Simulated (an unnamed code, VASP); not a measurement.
# Al20H3C in two plane-wave programs, part 2 of 3

Aim: how closely do two programs agree when they are given the same cell, functional and k mesh? Of the first pair: The cell is taken from a series of runs on this material, whose earlier steps may have relaxed, scaled, displaced or heated it; both programs get it as it stands.

VASP 6.6.1 and the unnamed code.

So far: Starting point; VASP: single point, PBE, pair 1.

### Step 3. The unnamed code: single point, PBE, pair 1

Level of this step: the unnamed code beside VASP: Kohn-Sham DFT, plane waves, PBE (unnamed code).

The unnamed code runs on its default PAW (the set named soft_2) files.

The same cell, functional, mesh and smearing now go to the unnamed code, which takes its cutoff from its data sets.

input.yaml

```yaml
crystal:
  lattice:
    - [5.713422792, 0.0, 0.0]
    - [0.0, 5.713422792, 0.0]
    - [0.0, 0.0, 24.99]
  atoms:
    - { symbol: H, position: [0.6608639876, 1.11077e-05, 0.7264989115] }
    - { symbol: H, position: [0.3898418505, 0.1563894988, 0.7240714831] }
    - { symbol: H, position: [0.3898643723, 0.8435946438, 0.7240716945] }
    - { symbol: C, position: [0.4828783554, -1.4236e-06, 0.7098426931] }
    - { symbol: Al, position: [-0.0035594471, -1.233e-06, 0.6206781199] }
    - { symbol: Al, position: [0.4975125071, -9.487e-07, 0.6290869877] }
    - { symbol: Al, position: [-0.0007031248, 0.4999987004, 0.6246908989] }
    - { symbol: Al, position: [0.5007785324, 0.4999986625, 0.6206896421] }
    - { symbol: Al, position: [0.2503889974, 0.2488698989, 0.5429446036] }
    - { symbol: Al, position: [0.7483759479, 0.2491815835, 0.5426126555] }
    - { symbol: Al, position: [0.2503891393, 0.7511284479, 0.5429446688] }
    - { symbol: Al, position: [0.7483755738, 0.750817001, 0.5426127686] }
    - { symbol: Al, position: [0.0, 0.0, 0.461784714] }
    - { symbol: Al, position: [0.5, 0.0, 0.461784714] }
    - { symbol: Al, position: [0.0, 0.5, 0.461784714] }
    - { symbol: Al, position: [0.5, 0.5, 0.461784714] }
    - { symbol: Al, position: [0.25, 0.25, 0.380952381] }
    - { symbol: Al, position: [0.75, 0.25, 0.380952381] }
    - { symbol: Al, position: [0.25, 0.75, 0.380952381] }
    - { symbol: Al, position: [0.75, 0.75, 0.380952381] }
    - { symbol: Al, position: [0.0, 0.0, 0.300120048] }
    - { symbol: Al, position: [0.5, 0.0, 0.300120048] }
    - { symbol: Al, position: [0.0, 0.5, 0.300120048] }
    - { symbol: Al, position: [0.5, 0.5, 0.300120048] }
kpoints:
  mp_grid: { grid: [8, 8, 1] }
scf:
  occupations: { method: fermi_dirac, width: 0.05 }
  n_extra_bands: 24
hamiltonian:
  xc: pbe
  pseudopotentials: { kind: paw }
output:
  forces: true
  write_potential: true
  volumetric_format: []
  efg: { contact_densities: true }
  dos:
    projected:
      site_lists:
        adsorbate: [0, 1, 2, 3]
        layer_1: [4, 5, 6, 7]
        layer_2: [8, 9, 10, 11]
        layer_3: [12, 13, 14, 15]
        other_layers: [16, 17, 18, 19, 20, 21, 22, 23]
    de: 0.05
    e_range: [-30, 12]
    method: { smearing: { sigma: 0.15, scheme: gaussian } }
  eigenstates:
    kpoints:
      - [0.0, 0.0, 0.0]
      - [-0.07142857, -0.07142857, 0.0]
      - [-0.14285714, -0.14285714, 0.0]
      - [-0.21428571, -0.21428571, 0.0]
      - [-0.28571429, -0.28571429, 0.0]
      - [-0.35714286, -0.35714286, 0.0]
      - [-0.42857143, -0.42857143, 0.0]
      - [0.5, 0.5, 0.0]
      - [0.42857143, 0.42857143, 0.0]
      - [0.35714286, 0.35714286, 0.0]
      - [0.28571429, 0.28571429, 0.0]
      - [0.21428571, 0.21428571, 0.0]
      - [0.14285714, 0.14285714, 0.0]
      - [0.07142857, 0.07142857, 0.0]
      - [0.1, 0.0, 0.0]
      - [0.2, 0.0, 0.0]
      - [0.3, 0.0, 0.0]
      - [0.4, 0.0, 0.0]
      - [0.5, 0.0, 0.0]
      - [-0.4, 0.0, 0.0]
      - [-0.3, 0.0, 0.0]
      - [-0.2, 0.0, 0.0]
      - [-0.1, 0.0, 0.0]
      - [0.0, 0.1, 0.0]
      - [0.0, 0.2, 0.0]
      - [0.0, 0.3, 0.0]
      - [0.0, 0.4, 0.0]
      - [0.0, 0.5, 0.0]
      - [0.0, -0.4, 0.0]
      - [0.0, -0.3, 0.0]
      - [0.0, -0.2, 0.0]
      - [0.0, -0.1, 0.0]
    e_range: [-8.0, 4.0]
    unfold:
      supercell_matrix: [[2, 0, 0], [0, 2, 0], [0, 0, 1]]
      layers:
        axis: 3
        edges: [0.140056, 0.416966, 0.417066, 0.581715, 0.581815, 0.886561]
efield:
  axis: 3
  dipole_correction: true
```

Started as:

```sh
> dft run input.yaml --threads 4 --pin off --max-ram 12288MiB --backend cpu --events-out ev --progress --plain --runs-dir out
```

Numbers of over 12 decimals in the logs are rounded to 6 here.

Log:

```text
Warning: at least one further symmetry operation maps every atom of the structure, as the run holds it, onto an atom to within 2.69e-5 (fractional), and is not used: no operation is sought that the atoms, as the run holds them, miss by more than 2.00e-5, twice crystal.symmetry.tolerance (1.0e-5). The run uses 1 unitary operations. The run imposes no operation that its atoms and lattice do not hold. Figures that only  [...]
scf.n_extra_bands = 24 over 34 filled bands (N_el = 67.0): the run solves 58 bands
Engine: dft, aarch64-unknown-linux-gnu
Pseudopotentials: kind: paw
Pseudopotential: H, paw, valence charge 1, recommended cutoff 420 eV (normal), H.paw
Pseudopotential: C, paw, valence charge 4, recommended cutoff 420 eV (normal), C.paw
Pseudopotential: Al, paw, valence charge 3, recommended cutoff 420 eV (normal), Al.paw
Functional definition: PBE
  parameter kappa = 0.804
  parameter beta = 0.066725
  exchange = pbe_x(kappa = kappa, mu = beta*pi^2/3)
  correlation = pbe_c(beta = beta)
Crystal: 24 atoms, lattice volume = 815.754 Å³
Basis set: ecut = 420 eV, 16055 PW (Γ), exchange–correlation on 80×80×360 points (8 copies of the dense FFT grid, shifted against one another)
Bands: 58, of which v1, the nominal top of the filled ones, is band 34 counted from 1 (33 counted from 0)
Symmetry: 1 space group operations
Space group: P1 (ITA 1), of the structure as read, at distance tolerance 9.3e-5 Å
k-points: 34 of 64 (time reversal used)
Non-local potential: H, projectors of the file, l = 0: 2, l = 1: 1
Non-local potential: C, projectors of the file, l = 0: 2, l = 1: 2, l = 2: 1
Non-local potential: Al, projectors of the file, l = 0: 2, l = 1: 2, l = 2: 1
PAW form: soft (Blöchl's): semilocal exchange-correlation on the pseudo side does not see the compensation charge
PAW one-centre angular grid: H, 110 points (default); XC on 64 Gauss nodes
PAW one-centre angular grid: C, 110 points (default); XC on 64 Gauss nodes
PAW one-centre angular grid: Al, 110 points (default); XC on 64 Gauss nodes
Initial density: superposition of atomic densities (neutral atoms: chi_scale 0, normalization atom), corrected by the library's trained network
Initial wavefunctions: pseudopotential atomic-orbital guess
Functional: x = pbe(κ = 0.804, μ = 0.219515), c = pbe(β = 0.066725)
SCF iter   1: F=—  HF=-11045.333185 eV  |F-HF|=—  |Δ(HF+E_count)|=         —  Δρ=1.77e-3  dr2=1.37e-1  ethr=1.77e-3  p=-0.007 e·Å  D=-1.50e-3 V/Å  ΔV_dip=0.04 eV  dr2_dipole=2.12e-2  V_vac-E_F(+/−)=4.19/4.15 eV  ⟨swp⟩=7.8  Hψ=11309  notcnv=0  defer=232
efield: sawtooth ramp at fractional position 0.9633 (placed from the atoms, in the widest stretch of the axis that holds none; the zero of the levels goes with the place), width 0.1000; the density the first Hamiltonian is built on has a dipole p = -0.007 e·Å; the dipole correction subtracts the counter field D = -1.50e-3 V/Å, which shifts the + side's vacuum level by +0.04 eV against the − side's; the planar-averaged density in the ramp window peaks in size at 1.9e-4 e/Å³
preconditioner: auto → LDOS  [metal: Δε(μ)=0.015 eV  Ē_g=6.967 eV  σ=0.050 eV  W_gap=0.07  n_scr=86 (ndim 8)  ℏωp=10.6 eV  f_vac=0.454  D(μ)=8.11/eV (n_scr^D=38)  β→1.0]
SCF iter   2: F=—  HF=-11045.326925 eV  |F-HF|=—  |Δ(HF+E_count)|=   6.26e-3  Δρ=8.56e-4  dr2=1.11e-2  ethr=2.05e-4  p=0.012 e·Å  D=2.65e-3 V/Å  ΔV_dip=-0.07 eV  dr2_dipole=1.39e-4  V_vac-E_F(+/−)=4.25/4.32 eV  ⟨swp⟩=2.1  Hψ=3832  notcnv=0  defer=386
SCF iter   3: F=—  HF=-11045.326047 eV  |F-HF|=—  |Δ(HF+E_count)|=   8.77e-4  Δρ=4.00e-4  dr2=2.00e-3  ethr=1.66e-5  p=0.004 e·Å  D=9.74e-4 V/Å  ΔV_dip=-0.02 eV  dr2_dipole=2.36e-4  V_vac-E_F(+/−)=4.28/4.31 eV  ⟨swp⟩=2.0  Hψ=2699  notcnv=0  defer=386
SCF iter   4: F=—  HF=-11045.325670 eV  |F-HF|=—  |Δ(HF+E_count)|=   3.77e-4  Δρ=4.88e-5  dr2=6.34e-5  ethr=2.98e-6  p=0.007 e·Å  D=1.58e-3 V/Å  ΔV_dip=-0.04 eV  dr2_dipole=1.22e-5  V_vac-E_F(+/−)=4.27/4.31 eV  ⟨swp⟩=2.0  Hψ=2597  notcnv=0  defer=386
SCF iter   5: F=—  HF=-11045.326728 eV  |F-HF|=—  |Δ(HF+E_count)|=   1.06e-3  Δρ=1.72e-5  dr2=3.71e-6  ethr=9.47e-8  p=0.008 e·Å  D=1.68e-3 V/Å  ΔV_dip=-0.04 eV  dr2_dipole=2.84e-7  V_vac-E_F(+/−)=4.27/4.31 eV  ⟨swp⟩=2.1  Hψ=2601  notcnv=0  defer=385
[...]
SCF converged after 7 iterations
Free energy (F): -11045.326729 eV
Harris-Foulkes:  -11045.326729 eV  (|F-HF|=1.41e-8)
Internal energy: -11045.257058 eV  (E = F + TS)
E sigma→0 (E₀):  -11045.291894 eV
Entropy (-TS):   -0.069671 eV (-2.903 meV/atom)
Fermi energy:    0.892112 eV
Dipole field:    D = 0.001662 V/Å  (p = 0.007491 e·Å, saw-weighted, corrected)
Work function:   Φ+ = 4.2667 eV   Φ− = 4.3082 eV
Levels:          The Fermi level and band energies are counted from a zero that moves with the ramp; work functions are not
--- Per-component energies (eV) ---
  E_band       = -239.206568
  E_kinetic    = 569.477725
  E_local      = -14889.944243  (includes V_loc(G=0)·N_el)
  E_nonlocal   = 241.367516
  E_hartree    = 7290.502012
  E_xc         = -859.369495
  E_vxc        = -659.386598  (∫ρ·V_xc dr)
  E_paw        = -9447.306521  (= ΣΔE_a)
  E_vpaw       = -81.788215  (= ΣTr[D̂ρ^β])
  E_aug_tail   = -0.004136  (compensation charges beyond the density's cutoff)
  E_efield     = 0.000006  (sawtooth field / dipole correction)
  E_vefield    = 0.069138  (∫n·V_field dr)
  E_ewald      = 6050.020078
  E_smearing   = -0.069671  (= −TS)
  E_closure    = 0.000000  (closes the sum)
  Σ components = -11045.326729   (vs F -11045.326729, Δ=0.00e0)
--- Forces (eV/Å), atoms counted from 1 ---
  atom   1  H      0.00002239     0.00001088     0.00642793
  atom   2  H      0.00628434     0.00042491     0.00361397
  atom   3  H      0.00627005    -0.00042419     0.00360736
  atom   4  C     -0.01004097    -0.00000542    -0.00947850
  atom   5  Al     0.00883562     0.00000172     0.00534304
  atom   6  Al    -0.00560395     0.00000105     0.05945805
  atom   7  Al     0.00635791     0.00000198     0.05307663
  atom   8  Al    -0.00374301    -0.00000050     0.00456781
  atom   9  Al    -0.02353973     0.02271382     0.06284166
  atom  10  Al     0.02613229     0.02430024     0.06724185
  atom  11  Al    -0.02354541    -0.02271160     0.06283970
  atom  12  Al     0.02613958    -0.02429928     0.06723619
  atom  13  Al     0.01306944    -0.00000614    -0.03350516
  atom  14  Al    -0.01285508    -0.00000485     0.09149061
  atom  15  Al    -0.00111114    -0.00000079    -0.04266415
  atom  16  Al    -0.00533297    -0.00000160    -0.03427531
  atom  17  Al    -0.01733867     0.00799868     0.03585753
  atom  18  Al     0.01387040     0.02363252     0.03421011
  atom  19  Al    -0.01733722    -0.00799828     0.03585738
  atom  20  Al     0.01386909    -0.02363241     0.03421008
  atom  21  Al     0.00229699     0.00000035    -0.10812389
  atom  22  Al    -0.00372852    -0.00000113    -0.15273592
  atom  23  Al    -0.01102029    -0.00000057    -0.13884904
  atom  24  Al     0.01203801     0.00000008    -0.10824285
  max |Σ_I F_I| component: 1.08e-5 eV/Å
--- PAW observables at the nuclei: V_zz in 10²¹ V/m², potentials from the cell's mean, atoms counted from 1 ---
  atom   1  H  V_zz =    +2.814584   η = 0.0327   by run symmetry: allowed
            electrostatic potential = -35.986826 V   contact ρ = 3.208779 e/Å³
  atom   2  H  V_zz =    +2.812491   η = 0.0346   by run symmetry: allowed
            electrostatic potential = -35.985178 V   contact ρ = 3.209098 e/Å³
  atom   3  H  V_zz =    +2.812493   η = 0.0346   by run symmetry: allowed
            electrostatic potential = -35.985182 V   contact ρ = 3.209099 e/Å³
  atom   4  C  V_zz =    -0.305137   η = 0.0189   by run symmetry: allowed
            electrostatic potential = -408.584798 V   contact ρ = 866.757132 e/Å³
  atom   5  Al V_zz =    +0.905829   η = 0.1935   by run symmetry: allowed
            electrostatic potential = -1221.535827 V   contact ρ = 10089.926460 e/Å³
  atom   6  Al V_zz =    -5.014001   η = 0.0001   by run symmetry: allowed
            electrostatic potential = -1221.409235 V   contact ρ = 10086.097654 e/Å³
  atom   7  Al V_zz =    +0.923032   η = 0.0048   by run symmetry: allowed
            electrostatic potential = -1221.236883 V   contact ρ = 10089.625057 e/Å³
  atom   8  Al V_zz =    +0.910870   η = 0.1921   by run symmetry: allowed
            electrostatic potential = -1221.535454 V   contact ρ = 10089.926511 e/Å³
  atom   9  Al V_zz =    +0.428103   η = 0.1958   by run symmetry: allowed
            electrostatic potential = -1221.265466 V   contact ρ = 10086.774493 e/Å³
  atom  10  Al V_zz =    +0.508800   η = 0.1604   by run symmetry: allowed
            electrostatic potential = -1221.270181 V   contact ρ = 10086.815577 e/Å³
  atom  11  Al V_zz =    +0.428084   η = 0.1957   by run symmetry: allowed
            electrostatic potential = -1221.265464 V   contact ρ = 10086.774486 e/Å³
  atom  12  Al V_zz =    +0.508783   η = 0.1605   by run symmetry: allowed
            electrostatic potential = -1221.270178 V   contact ρ = 10086.815569 e/Å³
  atom  13  Al V_zz =    +0.496726   η = 0.0480   by run symmetry: allowed
            electrostatic potential = -1221.355443 V   contact ρ = 10087.475245 e/Å³
  atom  14  Al V_zz =    +0.031160   η = 0.6625   by run symmetry: allowed
            electrostatic potential = -1221.343452 V   contact ρ = 10086.785177 e/Å³
  atom  15  Al V_zz =    -0.089425   η = 0.0521   by run symmetry: allowed
            electrostatic potential = -1221.421104 V   contact ρ = 10087.059962 e/Å³
  atom  16  Al V_zz =    +0.496221   η = 0.0474   by run symmetry: allowed
            electrostatic potential = -1221.355524 V   contact ρ = 10087.474724 e/Å³
  atom  17  Al V_zz =    -0.166283   η = 0.0358   by run symmetry: allowed
            electrostatic potential = -1221.299282 V   contact ρ = 10086.772633 e/Å³
  atom  18  Al V_zz =    -0.179340   η = 0.0454   by run symmetry: allowed
            electrostatic potential = -1221.302153 V   contact ρ = 10086.757344 e/Å³
  atom  19  Al V_zz =    -0.166283   η = 0.0358   by run symmetry: allowed
            electrostatic potential = -1221.299282 V   contact ρ = 10086.772631 e/Å³
  atom  20  Al V_zz =    -0.179340   η = 0.0454   by run symmetry: allowed
            electrostatic potential = -1221.302153 V   contact ρ = 10086.757343 e/Å³
  atom  21  Al V_zz =    +1.423002   η = 0.0927   by run symmetry: allowed
            electrostatic potential = -1221.256490 V   contact ρ = 10089.850109 e/Å³
  atom  22  Al V_zz =    +0.840114   η = 0.0010   by run symmetry: allowed
            electrostatic potential = -1221.357831 V   contact ρ = 10089.595408 e/Å³
  atom  23  Al V_zz =    +0.520634   η = 0.0019   by run symmetry: allowed
            electrostatic potential = -1221.365801 V   contact ρ = 10089.646848 e/Å³
  atom  24  Al V_zz =    +1.421492   η = 0.0927   by run symmetry: allowed
            electrostatic potential = -1221.256650 V   contact ρ = 10089.849691 e/Å³
--- Band table (eV; the first three rows and the last of 34) ---
  k-point 0: bands = [... 30 lower, -0.3473, -0.3210, 0.3418, 0.5260, 0.5261, 0.7674, 0.8901, 1.4190, ... 20 higher]
  k-point 1: bands = [... 30 lower, 0.0299, 0.0913, 0.2566, 0.3289, 0.4908, 0.9985, 1.2913, 1.3538, ... 20 higher]
  k-point 2: bands = [... 30 lower, -0.4785, 0.0015, 0.9907, 1.1145, 1.2794, 1.4137, 1.4761, 1.4836, ... 20 higher]
  k-point 33: bands = [... 30 lower, 1.0108, 1.1367, 1.1530, 1.2380, 1.2381, 1.7166, 1.7943, 1.7949, ... 20 higher]
```

Run time: 2.2 min. Hardware: 4 threads of Arm Neoverse V1, shared host; peak memory 2.5 GiB.

In the SCF lines HF is the Harris–Foulkes energy and dr2 the Hartree energy of the density residual, in eV; the loop may stop once dr2 is under the threshold and the program's other checks hold. Hψ counts applications of the Hamiltonian.

### Step 4. Comparison

Known differences besides the potentials themselves: the cutoff is 420 eV in the unnamed code and 520 eV in VASP. Total energies have different zeros and are not compared.

Both answers:

```csv
quantity,unnamed code,VASP,difference
"work function, lower of the two faces (eV)",4.27,4.27,0.00
"work function, higher of the two faces (eV)",4.31,4.31,0.00
```

Forces on 10 of the 24 atoms, those with the largest forces and the largest differences (eV/Å; atoms numbered as in POSCAR):

```csv
atom,"unnamed code x, y, z","VASP x, y, z"
H1,"0.000, 0.000, 0.006","0.023, 0.000, 0.012"
H2,"0.006, 0.000, 0.004","-0.006, 0.020, 0.008"
H3,"0.006, 0.000, 0.004","-0.006, -0.020, 0.008"
Al10,"0.026, 0.024, 0.067","0.026, 0.024, 0.068"
Al12,"0.026, -0.024, 0.067","0.026, -0.024, 0.068"
Al14,"-0.013, 0.000, 0.091","-0.013, 0.000, 0.092"
Al21,"0.002, 0.000, -0.108","0.002, 0.000, -0.107"
Al22,"-0.004, 0.000, -0.153","-0.004, 0.000, -0.152"
Al23,"-0.011, 0.000, -0.139","-0.011, 0.000, -0.138"
Al24,"0.012, 0.000, -0.108","0.012, 0.000, -0.107"
```

The forces differ by 5.2 meV/Å r.m.s., which is 12.9 % of the r.m.s. force of 0.040 eV/Å (both taken over all components). Where the cell holds vacuum, a pressure given here is an average over it and none of the material.

### Step 5. The unnamed code: relaxation, PBE

The two programs are compared at the cell with which this relaxation starts, whose forces are those of its first step.

The structure compared here is the start of the unnamed-code relaxation; VASP solves that cell, so the two are compared at the walk's first step.

input.yaml

```yaml
crystal:
  lattice:
    - [5.713422792, 0.0, 0.0]
    - [0.0, 5.713422792, 0.0]
    - [0.0, 0.0, 24.99]
  atoms:
    - { symbol: H, position: [0.432464352, 0.0, 0.699879952] }
    - { symbol: H, position: [0.163298326, 0.155773524, 0.699879952] }
    - { symbol: H, position: [0.16338419, 0.844226476, 0.699879952] }
    - { symbol: C, position: [0.251739806, 0.0, 0.68547419] }
    - { symbol: Al, position: [0.0, 0.0, 0.62344938] }
    - { symbol: Al, position: [0.5, 0.0, 0.62344938] }
    - { symbol: Al, position: [0.0, 0.5, 0.62344938] }
    - { symbol: Al, position: [0.5, 0.5, 0.62344938] }
    - { symbol: Al, position: [0.25, 0.25, 0.542617047] }
    - { symbol: Al, position: [0.75, 0.25, 0.542617047] }
    - { symbol: Al, position: [0.25, 0.75, 0.542617047] }
    - { symbol: Al, position: [0.75, 0.75, 0.542617047] }
    - { symbol: Al, position: [0.0, 0.0, 0.461784714] }
    - { symbol: Al, position: [0.5, 0.0, 0.461784714] }
    - { symbol: Al, position: [0.0, 0.5, 0.461784714] }
    - { symbol: Al, position: [0.5, 0.5, 0.461784714] }
    - { symbol: Al, position: [0.25, 0.25, 0.380952381] }
    - { symbol: Al, position: [0.75, 0.25, 0.380952381] }
    - { symbol: Al, position: [0.25, 0.75, 0.380952381] }
    - { symbol: Al, position: [0.75, 0.75, 0.380952381] }
    - { symbol: Al, position: [0.0, 0.0, 0.300120048] }
    - { symbol: Al, position: [0.5, 0.0, 0.300120048] }
    - { symbol: Al, position: [0.0, 0.5, 0.300120048] }
    - { symbol: Al, position: [0.5, 0.5, 0.300120048] }
kpoints:
  mp_grid: { grid: [6, 6, 1] }
scf:
  occupations: { method: fermi_dirac, width: 0.05 }
  n_extra_bands: 18
hamiltonian:
  xc: pbe
  pseudopotentials: { kind: paw }
output:
  forces: true
  write_potential: true
  volumetric_format: []
efield:
  axis: 3
  dipole_correction: true
relax:
  f_tol: 0.03
  max_steps: 45
  constraints: [{ sites: [12, 13, 14, 15, 16, 17, 18, 19, 20, 21, 22, 23] }]
```

Log:

```text
[...]
Crystal: 24 atoms, lattice volume = 815.754 Å³
Basis set: ecut = 420 eV, 16055 PW (Γ), exchange–correlation on 80×80×360 points (8 copies of the dense FFT grid, shifted against one another)
Bands: 52, of which v1, the nominal top of the filled ones, is band 34 counted from 1 (33 counted from 0)
Symmetry: 1 space group operations
[...]
- { symbol: Al, position: [0.748376, 0.249182, 0.542613] }
    - { symbol: Al, position: [0.250389, 0.751128, 0.542945] }
    - { symbol: Al, position: [0.748376, 0.750817, 0.542613] }
[...]
- { symbol: Al, position: [0.0, 0.0, 0.300120] }
    - { symbol: Al, position: [0.5, 0.0, 0.300120] }
    - { symbol: Al, position: [0.0, 0.5, 0.300120] }
    - { symbol: Al, position: [0.5, 0.5, 0.300120] }
[key lines of the parts left out:]
SCF converged after 3 iterations
Free energy (F): -11045.251256 eV
Fermi energy:    0.871007 eV
Dipole field:    D = 0.001779 V/Å  (p = 0.008020 e·Å, saw-weighted, corrected)
Work function:   Φ+ = 4.2577 eV   Φ− = 4.3021 eV
```

Wall time 4.2 min (4 threads of Arm Neoverse V1, shared host); peak memory 1.6 GiB.

(Continued in part 3 of 3.)

[Lines on the potential files, build, host, timing and source positions are cut from VASP's logs without a mark.]

[Logs are printed without paths, hosts, clocks, repeated set-up lines and the standing remarks that a program may print on its own settings, such as how far it seeks lower states.]

[Hosts, paths, dates, database ids (printed as entryN), source tags and the programs' standing remarks are cut or masked in the printed files.]

[VASP runs that did not converge can be left out without a line of their own.]
